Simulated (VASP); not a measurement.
OSZICAR of a VASP run on SnS$_{2}$ (1T layered):

### OSZICAR
```
...
   6 F= -.12731461E+02 E0= -.12731461E+02  d E =-.835801E-02
       N       E                     dE             d eps       ncg     rms          rms(c)
DAV:   1    -0.132092251443E+02   -0.69670E-03   -0.47757E-02  1331   0.214E+00    0.173E-01
DAV:   2    -0.132087367570E+02    0.48839E-03   -0.29311E-03  1476   0.666E-01    0.879E-02
DAV:   3    -0.132085371132E+02    0.19964E-03   -0.35973E-04  1360   0.265E-01    0.446E-02
DAV:   4    -0.132085049165E+02    0.32197E-04   -0.96487E-05  1708   0.117E-01    0.169E-02
DAV:   5    -0.132085054558E+02   -0.53930E-06   -0.98816E-06  1627   0.276E-02    0.846E-03
DAV:   6    -0.132085062714E+02   -0.81563E-06   -0.10272E-06  1405   0.104E-02    0.159E-03
DAV:   7    -0.132085066073E+02   -0.33589E-06   -0.25439E-07  1330   0.739E-03    0.115E-03
DAV:   8    -0.132085066470E+02   -0.39754E-07   -0.48273E-08   804   0.200E-03
   7 F= -.12732229E+02 E0= -.12732229E+02  d E =-.767878E-03
       N       E                     dE             d eps       ncg     rms          rms(c)
DAV:   1    -0.132149331291E+02   -0.64265E-02   -0.43088E-01  1338   0.641E+00    0.515E-01
DAV:   2    -0.132104796675E+02    0.44535E-02   -0.26438E-02  1450   0.197E+00    0.264E-01
DAV:   3    -0.132086677604E+02    0.18119E-02   -0.33597E-03  1358   0.808E-01    0.132E-01
DAV:   4    -0.132083809584E+02    0.28680E-03   -0.83007E-04  1716   0.339E-01    0.532E-02
DAV:   5    -0.132083757697E+02    0.51887E-05   -0.78378E-05  1601   0.793E-02    0.290E-02
DAV:   6    -0.132083766397E+02   -0.87003E-06   -0.10530E-05  1463   0.357E-02    0.493E-03
DAV:   7    -0.132083781143E+02   -0.14746E-05   -0.22623E-06  1528   0.205E-02    0.403E-03
DAV:   8    -0.132083784411E+02   -0.32682E-06   -0.36947E-07  1095   0.502E-03    0.985E-04
DAV:   9    -0.132083785240E+02   -0.82915E-07   -0.94741E-08  1104   0.313E-03
   8 F= -.12734472E+02 E0= -.12734472E+02  d E =-.301063E-02
       N       E                     dE             d eps       ncg     rms          rms(c)
DAV:   1    -0.132346114961E+02   -0.26233E-01   -0.17368E+00  1338   0.128E+01    0.103E+00
DAV:   2    -0.132162813433E+02    0.18330E-01   -0.10740E-01  1458   0.386E+00    0.527E-01
DAV:   3    -0.132088988535E+02    0.73825E-02   -0.14165E-02  1398   0.162E+00    0.259E-01
DAV:   4    -0.132078294980E+02    0.10694E-02   -0.30528E-03  1754   0.658E-01    0.115E-01
DAV:   5    -0.132078011501E+02    0.28348E-04   -0.25626E-04  1536   0.144E-01    0.713E-02
DAV:   6    -0.132077919839E+02    0.91661E-05   -0.49753E-05  1476   0.869E-02    0.109E-02
DAV:   7    -0.132077964673E+02   -0.44834E-05   -0.10018E-05  1570   0.375E-02    0.994E-03
DAV:   8    -0.132077974308E+02   -0.96344E-06   -0.86373E-07  1361   0.770E-03    0.340E-03
DAV:   9    -0.132077979872E+02   -0.55644E-06   -0.69087E-07  1238   0.641E-03    0.231E-03
DAV:  10    -0.132077979846E+02    0.26248E-08   -0.37570E-08  1010   0.189E-03
   9 F= -.12738641E+02 E0= -.12738641E+02  d E =-.718009E-02
       N       E                     dE             d eps       ncg     rms          rms(c)
DAV:   1    -0.133179542461E+02   -0.11016E+00   -0.70611E+00  1362   0.255E+01    0.211E+00
DAV:   2    -0.132391792388E+02    0.78775E-01   -0.43788E-01  1450   0.774E+00    0.106E+00
DAV:   3    -0.132090527149E+02    0.30127E-01   -0.62794E-02  1454   0.326E+00    0.505E-01
DAV:   4    -0.132052767600E+02    0.37760E-02   -0.10440E-02  1775   0.117E+00    0.267E-01
DAV:   5    -0.132051543705E+02    0.12239E-03   -0.74961E-04  1550   0.254E-01    0.187E-01
DAV:   6    -0.132050573148E+02    0.97056E-04   -0.24818E-04  1540   0.225E-01    0.235E-02
DAV:   7    -0.132050699186E+02   -0.12604E-04   -0.39823E-05  1540   0.616E-02    0.204E-02
DAV:   8    -0.132050725226E+02   -0.26040E-05   -0.23601E-06  1548   0.154E-02    0.975E-03
DAV:   9    -0.132050750676E+02   -0.25450E-05   -0.35015E-06  1271   0.127E-02    0.452E-03
DAV:  10    -0.132050751053E+02   -0.37665E-07   -0.20931E-07  1557   0.387E-03
  10 F= -.12745452E+02 E0= -.12745452E+02  d E =-.139903E-01
       N       E                     dE             d eps       ncg     rms          rms(c)
DAV:   1    -0.136810461102E+02   -0.47597E+00   -0.29109E+01  1371   0.507E+01    0.466E+00
DAV:   2    -0.133277481811E+02    0.35330E+00   -0.18673E+00  1452   0.160E+01    0.219E+00
DAV:   3    -0.132056847708E+02    0.12206E+00   -0.27296E-01  1471   0.659E+00    0.105E+00
DAV:   4    -0.131909526838E+02    0.14732E-01   -0.40863E-02  1756   0.202E+00    0.703E-01
DAV:   5    -0.131905505570E+02    0.40213E-03   -0.19006E-03  1537   0.396E-01    0.564E-01
DAV:   6    -0.131898010142E+02    0.74954E-03   -0.13295E-03  1730   0.631E-01    0.715E-02
DAV:   7    -0.131898352118E+02   -0.34198E-04   -0.16334E-04  1479   0.123E-01    0.296E-02
DAV:   8    -0.131898426220E+02   -0.74102E-05   -0.10971E-05  1566   0.373E-02    0.145E-02
DAV:   9    -0.131898483834E+02   -0.57614E-05   -0.60071E-06  1328   0.178E-02    0.362E-03
DAV:  10    -0.131898488633E+02   -0.47991E-06   -0.62790E-07  1573   0.657E-03    0.363E-03
DAV:  11    -0.131898488032E+02    0.60138E-07   -0.95837E-08  1028   0.320E-03
  11 F= -.12749424E+02 E0= -.12749424E+02  d E =-.179626E-01
       N       E                     dE             d eps       ncg     rms          rms(c)
DAV:   1    -0.132528424293E+02   -0.62994E-01   -0.35941E+00  1345   0.197E+01    0.157E+00
DAV:   2    -0.132154833708E+02    0.37359E-01   -0.22389E-01  1579   0.567E+00    0.821E-01
DAV:   3    -0.132004480770E+02    0.15035E-01   -0.23827E-02  1434   0.205E+00    0.424E-01
DAV:   4    -0.131972285417E+02    0.32195E-02   -0.75440E-03  1700   0.108E+00    0.125E-01
DAV:   5    -0.131971111260E+02    0.11742E-03   -0.71599E-04  1740   0.252E-01    0.433E-02
DAV:   6    -0.131971062818E+02    0.48442E-05   -0.44841E-05  1617   0.602E-02    0.113E-02
DAV:   7    -0.131971081247E+02   -0.18429E-05   -0.88603E-06  1413   0.431E-02    0.495E-03
DAV:   8    -0.131971091277E+02   -0.10030E-05   -0.20431E-06  1338   0.130E-02    0.227E-03
DAV:   9    -0.131971092979E+02   -0.17020E-06   -0.23862E-07  1269   0.470E-03    0.473E-04
DAV:  10    -0.131971093439E+02   -0.46038E-07   -0.29967E-08   864   0.185E-03
  12 F= -.12750045E+02 E0= -.12750045E+02  d E =-.185835E-01
       N       E                     dE             d eps       ncg     rms          rms(c)
DAV:   1    -0.132111719332E+02   -0.14063E-01   -0.30119E-01  1500   0.780E+00    0.552E-01
DAV:   2    -0.132043283201E+02    0.68436E-02   -0.17956E-02  1538   0.199E+00    0.266E-01
DAV:   3    -0.132023710188E+02    0.19573E-02   -0.62057E-03  1547   0.123E+00    0.761E-02
DAV:   4    -0.132023289527E+02    0.42066E-04   -0.36560E-04  1437   0.175E-01    0.464E-02
DAV:   5    -0.132022942449E+02    0.34708E-04   -0.34208E-05  1857   0.880E-02    0.158E-02
DAV:   6    -0.132022922639E+02    0.19810E-05   -0.45507E-06  1478   0.235E-02    0.621E-03
DAV:   7    -0.132022918726E+02    0.39130E-06   -0.38404E-07  1339   0.647E-03    0.190E-03
DAV:   8    -0.132022918335E+02    0.39148E-07   -0.37048E-08   747   0.195E-03
  13 F= -.12752025E+02 E0= -.12752025E+02  d E =-.198031E-02
       N       E                     dE             d eps       ncg     rms          rms(c)
DAV:   1    -0.132110457965E+02   -0.87539E-02   -0.19409E-01  1498   0.624E+00    0.444E-01
DAV:   2    -0.132066386081E+02    0.44072E-02   -0.11594E-02  1531   0.160E+00    0.213E-01
DAV:   3    -0.132053795238E+02    0.12591E-02   -0.39952E-03  1557   0.985E-01    0.613E-02
DAV:   4    -0.132053506003E+02    0.28923E-04   -0.23484E-04  1416   0.140E-01    0.374E-02
DAV:   5    -0.132053266253E+02    0.23975E-04   -0.22274E-05  1868   0.710E-02    0.127E-02
DAV:   6    -0.132053251011E+02    0.15242E-05   -0.29614E-06  1447   0.189E-02    0.508E-03
DAV:   7    -0.132053247826E+02    0.31853E-06   -0.22858E-07   971   0.520E-03    0.159E-03
DAV:   8    -0.132053247498E+02    0.32812E-07   -0.42858E-08   705   0.249E-03
  14 F= -.12752472E+02 E0= -.12752472E+02  d E =-.242729E-02
       N       E                     dE             d eps       ncg     rms          rms(c)
DAV:   1    -0.132056395154E+02   -0.31473E-03   -0.44723E-02  1539   0.295E+00    0.229E-01
DAV:   2    -0.132046646048E+02    0.97491E-03   -0.33246E-03  1534   0.851E-01    0.109E-01
DAV:   3    -0.132043470735E+02    0.31753E-03   -0.81109E-04  1514   0.449E-01    0.273E-02
DAV:   4    -0.132043400635E+02    0.70100E-05   -0.56271E-05  1691   0.685E-02    0.149E-02
DAV:   5    -0.132043395353E+02    0.52822E-06   -0.66328E-06  1610   0.329E-02    0.337E-03
DAV:   6    -0.132043397851E+02   -0.24975E-06   -0.10107E-06  1456   0.112E-02    0.205E-03
DAV:   7    -0.132043399123E+02   -0.12719E-06   -0.85377E-08   986   0.264E-03    0.633E-04
DAV:   8    -0.132043400621E+02   -0.14990E-06   -0.29362E-08   761   0.181E-03    0.144E-04
DAV:   9    -0.132043400467E+02    0.15440E-07   -0.46742E-09   645   0.995E-04
  15 F= -.12752645E+02 E0= -.12752645E+02  d E =-.173428E-03
       N       E                     dE             d eps       ncg     rms          rms(c)
DAV:   1    -0.132047663589E+02   -0.42630E-03   -0.31450E-03  1547   0.788E-01    0.604E-02
DAV:   2    -0.132046994197E+02    0.66939E-04   -0.23340E-04  1526   0.226E-01    0.290E-02
DAV:   3    -0.132046760940E+02    0.23326E-04   -0.57936E-05  1522   0.120E-01    0.716E-03
DAV:   4    -0.132046741737E+02    0.19203E-05   -0.40152E-06  1619   0.182E-02    0.397E-03
DAV:   5    -0.132046727303E+02    0.14434E-05   -0.48323E-07  1538   0.893E-03    0.907E-04
DAV:   6    -0.132046727141E+02    0.16209E-07   -0.63827E-08   698   0.305E-03
  16 F= -.12752672E+02 E0= -.12752672E+02  d E =-.199547E-03
```

### Question
Which electronic solver shows in the log?

### Answer
It is blocked Davidson (ALGO = Normal, or the opening steps of other solvers). The INCAR had ALGO = Normal.

### Question
Can the final energy be trusted as converged?

### Answer
Self-consistency was reached. It stopped with EDIFF = 1E-7, NELM = 100, NSW = 40 and EDIFFG = -0.01 after 16 ionic steps (PBE GGA, plane waves, VASP's PBE PAW potentials (set 64)). Energy and stress use the plane-wave basis of the starting cell. Without a dispersion term in the relaxation, distances and binding between the weakly bound layers, chains or molecules are unreliable, and so is what depends on them.

The compound is SnS2 in the 1T layered structure. This run relaxes it under an external pressure of 1 GPa. Symmetry was kept, so distortions that lower it aren't found.
